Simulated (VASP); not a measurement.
A 71-atom supercell of GaN (wurtzite) holds Ge on the Ga site with a neighbouring N vacancy in charge state -1. It is computed twice, with the total moment held at 1 and at 3 μB, each time at fixed atoms on that state's own PBE geometry. Method for the energies: HSE06 screened hybrid, VASP's PBE PAW potentials (set 64) (plane waves; VASP). Settings: PREC = Normal, LREAL = Auto, ISYM = 0, NELECT = 285.0, EDIFF = 1E-5, 400 eV cut-off, 1×1×1 Γ-centred mesh, Gaussian smearing of 0.050 eV, potentials Ga N Ge.

The cell is charged, with a uniform compensating background. The supercell is sampled at Γ alone, which is coarse: total energies, pressure and levels can be off, energies of defects by several tenths of an eV.

Problem. Which spin state lies lower, and by how much?

Solution. The state with 1 μB lies lower, by 0.31 eV.

The cell is a supercell with a defect, built from GaN (wurtzite). The cell's shape comes from a PBE relaxation.
